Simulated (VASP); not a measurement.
Level of theory: LDA (Ceperley-Alder, Perdew-Zunger), VASP's LDA PAW potentials (set 64) (plane waves; VASP).

The input files of a VASP run:

INCAR:
```
SYSTEM = SrTe
PREC = Accurate
ENCUT = 520
EDIFF = 1E-7
NELM = 100
ALGO = Normal
LREAL = .FALSE.
LASPH = .TRUE.
ISMEAR = 0
SIGMA = 0.05
LMAXMIX = 4
LWAVE = .FALSE.
LCHARG = .FALSE.
ISIF = 2
```

KPOINTS:
```
Automatic mesh
0
Gamma
7 7 7
0 0 0
```

File POSCAR:
```
SrTe
4.5274350
  0.0000000000   0.7071067806   0.7071067806
  0.7071067806   0.0000000000   0.7071067806
  0.7071067806   0.7071067806   0.0000000000
Sr Te
1 1
Cart
  0.0000000000   0.0000000000   0.0000000000
  0.7071067806   0.7071067806   0.7071067806
```

POTCAR, in this order: Sr_sv Te (LDA.64 set). Program: vasp_std.

The resulting files:

OSZICAR:
```
       N       E                     dE             d eps       ncg     rms          rms(c)
DAV:   1     0.735267354405E+02    0.73527E+02   -0.69433E+03   480   0.115E+03
DAV:   2    -0.488004919407E+01   -0.78407E+02   -0.73452E+02   588   0.211E+02
DAV:   3    -0.915707891300E+01   -0.42770E+01   -0.42532E+01   640   0.460E+01
DAV:   4    -0.935530765519E+01   -0.19823E+00   -0.19802E+00   744   0.944E+00
DAV:   5    -0.935921786011E+01   -0.39102E-02   -0.39101E-02   632   0.128E+00    0.198E+01
DAV:   6    -0.924804515534E+01    0.11117E+00   -0.16139E-01   588   0.252E+00    0.119E+01
DAV:   7    -0.922797166049E+01    0.20073E-01   -0.16731E-01   644   0.292E+00    0.702E-01
DAV:   8    -0.922487912499E+01    0.30925E-02   -0.22939E-02   580   0.820E-01    0.257E-01
DAV:   9    -0.922498990676E+01   -0.11078E-03   -0.82254E-04   616   0.226E-01    0.738E-02
DAV:  10    -0.922500663072E+01   -0.16724E-04   -0.54359E-05   732   0.475E-02    0.227E-02
DAV:  11    -0.922500869974E+01   -0.20690E-05   -0.31264E-06   604   0.158E-02    0.916E-03
DAV:  12    -0.922500871769E+01   -0.17942E-07   -0.47211E-07   764   0.404E-03
   1 F= -.92250087E+01 E0= -.92250087E+01  d E =-.645208E-20
```

File OUTCAR:
```
------------------------ aborting loop because EDIFF is reached ----------------------------------------
  FORCE on cell =-STRESS in cart. coord.  units (eV):
  Direction    XX          YY          ZZ          XY          YZ          ZX
  --------------------------------------------------------------------------------------
  Total        1.1301650      1.1301650      1.1301650     -0.0000000     -0.0000000      0.0000000
  in kB       27.5937532     27.5937532     27.5937532     -0.0000000     -0.0000000      0.0000000
  external PRESSURE =      27.5937532 kB  Pullay stress =       0.0000000 kB
  volume of cell :       65.62
      direct lattice vectors                 reciprocal lattice vectors
     0.000000000  3.201379987  3.201379987    -0.156182647  0.156182647  0.156182647
     3.201379987  0.000000000  3.201379987     0.156182647 -0.156182647  0.156182647
     3.201379987  3.201379987  0.000000000     0.156182647  0.156182647 -0.156182647
 POSITION                                       TOTAL-FORCE (eV/Angst)
 -----------------------------------------------------------------------------------
      0.00000      0.00000      0.00000        -0.000000      0.000000     -0.000000
      3.20138      3.20138      3.20138         0.000000     -0.000000      0.000000
 -----------------------------------------------------------------------------------
    total drift:                                0.000000      0.000000      0.000000
  FREE ENERGIE OF THE ION-ELECTRON SYSTEM (eV)
  ---------------------------------------------------
  free  energy   TOTEN  =        -9.2250087177 eV

  energy  without entropy=       -9.2250087177  energy(sigma->0) =       -9.22500872
```
(Selected blocks of OUTCAR.)

The compound is SrTe in the rock salt structure. This cell is one point of a volume scan, at 0.94 of the reference volume.
